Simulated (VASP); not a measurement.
A run of VASP 6.6.1 is set up as follows.

The input INCAR:

```
  PREC = Accurate
  ENCUT = 520
  EDIFF = 1E-7
  ISMEAR = -1
  SIGMA = 0.05
  LREAL = Auto
  LASPH = T
  NELM = 150
  ALGO = Normal
  ISIF = 2
  LWAVE = F
  LCHARG = F
  ISPIN = 2
  MAGMOM = 0 0 0 0 0 0 0 0 0 0 0 0 0 0 0 0 0 0 0 0 0 0 0 0 0 0 0 0 0 0 0 0 1
  LORBIT = 11
  GGA = PE
  IVDW = 12
  NBANDS = 93
```

KPOINTS

```
Automatic mesh
0
Gamma
  1 1 1
```

The input POSCAR:

```
B16N16O
1.0
   10.0400000000      0.0000000000      0.0000000000
   -5.0200000000      8.6948950000      0.0000000000
    0.0000000000      0.0000000000     12.0000000000
B N O
16 16 1
Direct
    0.0000000000      0.0000000000      0.0833333000
    0.0000000000      0.2500000000      0.0833333000
    0.0000000000      0.5000000000      0.0833333000
    0.0000000000      0.7500000000      0.0833333000
    0.2500000000      0.0000000000      0.0833333000
    0.2500000000      0.2500000000      0.0833333000
    0.2500000000      0.5000000000      0.0833333000
    0.2500000000      0.7500000000      0.0833333000
    0.5000000000      0.0000000000      0.0833333000
    0.5000000000      0.2500000000      0.0833333000
    0.5000000000      0.5000000000      0.0833333000
    0.5000000000      0.7500000000      0.0833333000
    0.7500000000      0.0000000000      0.0833333000
    0.7500000000      0.2500000000      0.0833333000
    0.7500000000      0.5000000000      0.0833333000
    0.7500000000      0.7500000000      0.0833333000
    0.1666667000      0.0833333000      0.0833333000
    0.1666667000      0.3333333000      0.0833333000
    0.1666667000      0.5833333000      0.0833333000
    0.1666667000      0.8333333000      0.0833333000
    0.4166667000      0.0833333000      0.0833333000
    0.4166667000      0.3333333000      0.0833333000
    0.4166667000      0.5833333000      0.0833333000
    0.4166667000      0.8333333000      0.0833333000
    0.6666667000      0.0833333000      0.0833333000
    0.6666667000      0.3333333000      0.0833333000
    0.6666667000      0.5833333000      0.0833333000
    0.6666667000      0.8333333000      0.0833333000
    0.9166667000      0.0833333000      0.0833333000
    0.9166667000      0.3333333000      0.0833333000
    0.9166667000      0.5833333000      0.0833333000
    0.9166667000      0.8333333000      0.0833333000
    0.3084941000      0.6905040000      0.1775000000
```

Potentials or basis: VASP PAW PBE potentials, release 64 (B, N, O).

Run with:

```console
$ cat potpaw_PBE.64/B/POTCAR potpaw_PBE.64/N/POTCAR potpaw_PBE.64/O/POTCAR > POTCAR
$ mpirun -np 1 vasp_gam > vasp.out
```

(1) What does it give for the dispersion energy per atom?

(2) Predict the band gap on the k mesh.

Answers

(1) -0.078 eV.

(2) 0.78 eV, direct.

Cost: the PBE+D3(BJ) single point behind this (33 atoms in its input) took 16 min of wall time on one MPI rank of Intel Xeon Platinum 8488C (Sapphire Rapids). The host was shared with other jobs, which can slow a run.
